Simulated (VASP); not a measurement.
An input for Quantum ESPRESSO's pw.x (written as the equivalent of a VASP run, and not itself run):

```
&CONTROL
  calculation = 'vc-relax'
  pseudo_dir = './pseudo'
  outdir = './out'
  tprnfor = .true.
  tstress = .true.
  nstep = 30
  forc_conv_thr = 0.00039
/
&SYSTEM
  ibrav = 0
  nat = 4
  ntyp = 2
  ecutwfc = 96
  occupations = 'smearing'
  smearing = 'methfessel-paxton'
  degauss = 0.00735
  input_dft = 'rpbe'
  nspin = 2
  starting_magnetization(1) = 0.32
  starting_magnetization(2) = -0.01
/
&ELECTRONS
  conv_thr = 7.3e-09
  electron_maxstep = 100
/
&IONS
/
&CELL
  cell_dofree = 'shape'
/
ATOMIC_SPECIES
  Mn 54.938 Mn.upf
  As 74.922 As.upf
CELL_PARAMETERS angstrom
     1.8919554   -3.2769624    0.0000000
     1.8919554    3.2769624    0.0000000
     0.0000000    0.0000000    5.6380586
ATOMIC_POSITIONS crystal
  Mn   0.0000000  0.0000000  0.5000000
  Mn   0.0000000  0.0000000  0.0000000
  As   0.3333330  0.6666670  0.2500000
  As   0.6666670  0.3333330  0.7500000
K_POINTS automatic
  9 9 6 0 0 0
```

Question: Write the VASP files for the same calculation (RPBE).

Answer: One answer among several that fit: 
File KPOINTS:
```
Automatic mesh
0
Gamma
9 9 6
0 0 0
```

INCAR:
```
! general
SYSTEM  = MnAs
PREC    = Accurate
ENCUT   = 520   ! plane-wave cut-off (eV)
LREAL   = F
LASPH   = T

! electronic loop
EDIFF   = 1E-7   ! SCF stop (eV)
NELM    = 100
ALGO    = Normal   ! blocked Davidson
LMAXMIX = 4   ! l cut-off of mixed one-centre charges

! smearing
ISMEAR  = 1   ! Methfessel-Paxton
SIGMA   = 0.1   ! width (eV)

! functional
GGA     = RP   ! RPBE

! spin
ISPIN   = 2   ! spin-polarised
MAGMOM  = 2*3.2 2*-0.1

! ions
IBRION  = 2   ! conjugate gradients
NSW     = 30   ! most ionic steps
ISIF    = 4   ! ions and shape, fixed volume
EDIFFG  = -0.01   ! ionic stop

! output
LWAVE   = F
LCHARG  = F
LORBIT  = 10
```

File POSCAR:
```
MnAs
1
    1.8919554040    -3.2769623675     0.0000000000
    1.8919554040     3.2769623675     0.0000000000
    0.0000000000     0.0000000000     5.6380586015
Mn As
2 2
Direct
  0.0000000000   0.0000000000   0.5000000000
  0.0000000000   0.0000000000   0.0000000000
  0.3333330000   0.6666670000   0.2500000000
  0.6666670000   0.3333330000   0.7500000000
```

POTCAR, in this order: Mn_pv As (PBE.64 set). Program: vasp_std.

The two are equivalent in intent, not identical: the potentials are each code's own (VASP's PAW set, PseudoDojo norm-conserving files in pw.x), so ENCUT and ecutwfc are chosen apart and not converted; conv_thr bounds pw.x's estimated SCF error, while EDIFF bounds the energy change between steps; starting_magnetization is a fraction of the valence charge and MAGMOM a moment in μB, so they match only roughly; forc_conv_thr acts on force components and is met together with etot_conv_thr.

The compound is MnAs in the NiAs type structure. This cell is one point of a volume scan, at 1.03 of the reference volume. Symmetry was kept, so distortions that lower it aren't found.
